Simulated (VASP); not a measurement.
Method: LDA (Ceperley-Alder, Perdew-Zunger) with spin-orbit coupling, VASP's LDA PAW potentials (set 64) (plane waves; VASP 6.6.1).

The input files of a VASP run:

**KPOINTS**
```
K-points
0
gamma
 9 9 6
0 0 0
```

### INCAR
```
SYSTEM = BiRh
PREC = Accurate
ENCUT = 300
EDIFF = 1E-6
NELM = 100
ALGO = Normal
LREAL = .FALSE.
LASPH = .TRUE.
ISMEAR = -1
SIGMA = 0.136
LMAXMIX = 4
LWAVE = .FALSE.
LCHARG = .FALSE.
ISIF = 2
LSORBIT = .TRUE.
LNONCOLLINEAR = .TRUE.
MAGMOM = 0.0 0.0 0.0 0.0 0.0 0.0 0.0 0.0 0.0 0.0 0.0 0.0
GGA_COMPAT = .FALSE.
LORBIT = 11
```

POSCAR:
```
BiRh
5.8086510
  0.7269572574   0.0000000000   0.0000000000
 -0.3634787148   0.6295633874   0.0000000000
  0.0000000000   0.0000000000   1.0000000000
Bi Rh
2 2
Cart
 -0.0000004209   0.4197091348   0.2500000000
  0.3634789635   0.2098542526   0.7500000000
  0.0000000000   0.0000000000   0.5000000000
  0.0000000000   0.0000000000   0.0000000000
```

POTCAR, in this order: Bi_d Rh_pv (LDA.64 set). Program: vasp_ncl.

The resulting files:

File OUTCAR:
```
 ion  position               nearest neighbor table
   1  0.333  0.667  0.250-   3 2.84   4 2.84   3 2.84   4 2.84   3 2.84   4 2.84   2 3.79   2 3.79
                             2 3.79   2 3.79   2 3.79   2 3.79
   2  0.667  0.333  0.750-   3 2.84   4 2.84   3 2.84   4 2.84   3 2.84   4 2.84   1 3.79   1 3.79
                             1 3.79   1 3.79   1 3.79   1 3.79
   3  0.000  0.000  0.500-   1 2.84   2 2.84   1 2.84   2 2.84   2 2.84   1 2.84   4 2.90   4 2.90
  LATTYP: Found a hexagonal cell.
 ALAT       =     4.2226410000
 C/A-ratio  =     1.3755966941
 Subroutine PRICEL returns:
 Original cell was already a primitive cell.
 Subroutine GETGRP returns: Found 24 space group operations
The static configuration has the point symmetry D_3d.
 The point group associated with its full space group is D_6h.
The dynamic configuration has the point symmetry D_3d.
The overall configuration has the point symmetry D_3d.
 Subroutine INISYM returns: Found 24 space group operations
 Subroutine IBZKPT returns following result:
 Found     48 irreducible k-points:

 Following reciprocal coordinates:
            Coordinates               Weight
  0.000000  0.000000  0.000000      1.000000
  0.111111  0.000000  0.000000      6.000000
  0.222222 -0.000000  0.000000      6.000000
...
```

File OSZICAR:
```
       N       E                     dE             d eps       ncg     rms          rms(c)
DAV:   1     0.689100926135E+03    0.68910E+03   -0.24529E+04  7400   0.149E+03
DAV:   2     0.465472382853E+02   -0.64255E+03   -0.62760E+03  7120   0.515E+02
DAV:   3    -0.250220301848E+02   -0.71569E+02   -0.67868E+02  7544   0.184E+02
DAV:   4    -0.288548201310E+02   -0.38328E+01   -0.37566E+01  7936   0.417E+01
DAV:   5    -0.290311223327E+02   -0.17630E+00   -0.17613E+00  9232   0.853E+00    0.722E+00
DAV:   6    -0.287806991938E+02    0.25042E+00   -0.50357E-01  7672   0.561E+00    0.350E+00
DAV:   7    -0.287179288805E+02    0.62770E-01   -0.19129E-01  8456   0.328E+00    0.203E+00
DAV:   8    -0.286920036167E+02    0.25925E-01   -0.11131E-01  7728   0.232E+00    0.315E-01
DAV:   9    -0.286908961760E+02    0.11074E-02   -0.85636E-03  8016   0.833E-01    0.145E-01
DAV:  10    -0.286908980695E+02   -0.18935E-05   -0.28544E-04  9600   0.131E-01    0.419E-02
DAV:  11    -0.286908876048E+02    0.10465E-04   -0.75064E-05  8728   0.798E-02    0.166E-02
DAV:  12    -0.286908884144E+02   -0.80959E-06   -0.97965E-06  7248   0.233E-02
   1 F= -.28690888E+02 E0= -.28602108E+02  d E =-.177561E+00  mag=    -0.0000     0.0000    -0.0000
```

File OUTCAR:
```
------------------------ aborting loop because EDIFF is reached ----------------------------------------
  FORCE on cell =-STRESS in cart. coord.  units (eV):
  Direction    XX          YY          ZZ          XY          YZ          ZX
  --------------------------------------------------------------------------------------
  Total       -6.0363163     -6.0363151     -6.6657694      0.0000008     -0.0000000      0.0000000
  in kB     -107.8222476   -107.8222254   -119.0657025      0.0000147     -0.0000000      0.0000000
  external PRESSURE =    -111.5700585 kB  Pullay stress =       0.0000000 kB
  volume of cell :       89.70
      direct lattice vectors                 reciprocal lattice vectors
     4.222641000  0.000000000  0.000000000     0.236818617  0.136727339  0.000000000
    -2.111321000  3.656914000  0.000000000     0.000000000  0.273454612  0.000000000
     0.000000000  0.000000000  5.808651000     0.000000000  0.000000000  0.172157012
 POSITION                                       TOTAL-FORCE (eV/Angst)
 -----------------------------------------------------------------------------------
     -0.00000      2.43794      1.45216         0.000000     -0.000000     -0.000000
      2.11132      1.21897      4.35649         0.000000      0.000000      0.000000
      0.00000      0.00000      2.90433        -0.000000      0.000000     -0.000000
      0.00000      0.00000      0.00000        -0.000000      0.000000     -0.000000
 -----------------------------------------------------------------------------------
    total drift:                                0.000000      0.000000      0.000000
  FREE ENERGIE OF THE ION-ELECTRON SYSTEM (eV)
  ---------------------------------------------------
  free  energy   TOTEN  =       -28.6908884144 eV

  energy  without entropy=      -28.5133277583  energy(sigma->0) =      -28.60210809

 total charge

# of ion       s       p       d       tot
------------------------------------------
    1        1.458   1.402   9.952  12.812
    2        1.458   1.402   9.952  12.812
    3        0.322   6.170   7.284  13.776
    4        0.322   6.170   7.284  13.776
--------------------------------------------------
tot          3.559  15.143  34.473  53.175

 magnetization (x)

# of ion       s       p       d       tot
------------------------------------------
    1        0.000   0.000  -0.000  -0.000
    2        0.000   0.000  -0.000  -0.000
    3        0.000   0.000   0.000   0.000
    4        0.000  -0.000   0.000  -0.000
--------------------------------------------------
tot          0.000  -0.000  -0.000  -0.000

 magnetization (y)

# of ion       s       p       d       tot
------------------------------------------
    1        0.000   0.000  -0.000   0.000
    2        0.000  -0.000  -0.000  -0.000
    3        0.000   0.000   0.000   0.000
    4        0.000   0.000  -0.000  -0.000
--------------------------------------------------
tot          0.000   0.000  -0.000  -0.000

 magnetization (z)

# of ion       s       p       d       tot
------------------------------------------
    1        0.000   0.000   0.000   0.000
    2        0.000   0.000   0.000   0.000
    3        0.000  -0.000   0.000   0.000
    4        0.000  -0.000   0.000   0.000
--------------------------------------------------
tot          0.000  -0.000   0.000   0.000

 Ion:    1  E_soc:     -1.4871502

 Ion:    2  E_soc:     -1.4871502

 Ion:    3  E_soc:     -0.3260218

 Ion:    4  E_soc:     -0.3260218
```
(Selected blocks of OUTCAR.)

At this cut-off the stress carries a Pulay error, which pulls relaxed volumes low.

The structure comes from a computed database's BiRh entry (P6_3/mmc); how it stands against other phases isn't given here. The cell was not relaxed at this level. The run is one of a series of settings (GGA_COMPAT = .FALSE., LNONCOLLINEAR = .TRUE., LSORBIT = .TRUE., MAGMOM = 0.0 0.0 0.0 0.0 0.0 0.0 0.0 0.0 0.0 0.0 0.0 0.0, program vasp_ncl against the base run), some of them coarse on purpose.
